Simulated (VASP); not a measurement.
VASP runs on ZrB2 share one base input (PBEsol GGA, plane waves, VASP's PBE PAW potentials (set 64)) and change the settings named in each case.

POSCAR:
```
ZrB2
3.167520
  1.0000000000   0.0000000000   0.0000000000
  0.0000000000   1.1215051523   0.0000000000
  0.0000000000   0.0000000000   8.2266883871
Zr B
4 8
direct
  0.7536940000   0.0031020000   0.3419690000
  0.2443030000   0.0024190000   0.4469580000
  0.7469880000   0.0007870000   0.5530360000
  0.2455710000  -0.0022490000   0.6587780000
  0.2494120000   0.4977820000   0.3776020000
  0.2488300000   0.4937110000   0.3071690000
  0.7534180000   0.4988030000   0.4815710000
  0.7496070000   0.5069450000   0.4119890000
  0.2544400000   0.4958980000   0.5878750000
  0.2569800000   0.4946970000   0.5165770000
  0.7589600000   0.5015550000   0.6936840000
  0.7377980000   0.5065490000   0.6227770000
```

### KPOINTS
```
Automatic mesh
0
Gamma
6 5 1
0 0 0
```

**INCAR**
```
! general
SYSTEM   =  ZrB2
PREC     =  Accurate
ENCUT    =  400
LREAL    =  .FALSE.   ! projection in real space or not
LASPH    =  .TRUE.

! electronic loop
EDIFF    =  1E-6
NELM     =  100
ALGO     =  Normal
LMAXMIX  =  4   ! l cut-off of mixed one-centre charges

! smearing
ISMEAR   =  1   ! Methfessel-Paxton
SIGMA    =  0.05   ! width (eV)

! functional
GGA      =  PS   ! PBEsol

! ions
ISIF     =  2   ! forces and stress, cell fixed

! output
LWAVE    =  .FALSE.
LCHARG   =  .FALSE.
```

POTCAR, in this order: Zr_sv B (PBE.64 set). Program: vasp_std.

```csv
change,E(σ→0) (eV/atom),largest force (eV/Å),−TS (eV)
base run,-8.2354,1.919,-0.0031
KPOINTS 1×1×1 Γ-centred mesh,-7.2406,5.414,-0.0265
KPOINTS 2×2×1 Γ-centred mesh,-8.1383,2.445,-0.0112
KPOINTS 3×2×1 Γ-centred mesh,-8.2306,1.652,0.0015
KPOINTS 3×3×1 Γ-centred mesh,-8.2412,1.773,0.0000
KPOINTS 4×4×1 Γ-centred mesh,-8.2378,1.799,-0.0035
KPOINTS 5×4×1 Γ-centred mesh,-8.2347,1.909,-0.0021
KPOINTS 7×6×1 Γ-centred mesh,-8.2388,1.935,0.0006
KPOINTS 8×8×1 Γ-centred mesh,-8.2365,___,-0.0019
KPOINTS 10×9×1 Γ-centred mesh,-8.2377,1.773,-0.0014
KPOINTS 12×10×1 Γ-centred mesh,-8.2402,1.797,0.0000
KPOINTS 14×12×1 Γ-centred mesh,-8.2400,1.847,0.0001
```

**Question.** Estimate the missing largest force. It still scatters from mesh to mesh, so only a rough value can be inferred.

**Answer.** 
- KPOINTS 8×8×1 Γ-centred mesh, largest force (eV/Å): 1.857

Energies of different potentials or functionals have different zeros.  The cell holds a wide vacuum, so values per volume refer to the whole cell.

Left out are runs that ran out of time, are held back, or changed the cell or the kind of run, fixed moments of cells without a moment, rows past the twelfth, gaps on odd meshes, pressures of charged cells and columns that move by less than the noise.

The cell is a thin slab cut from ZrB2, with vacuum. Its atoms are slightly displaced and not relaxed, so the forces are large.
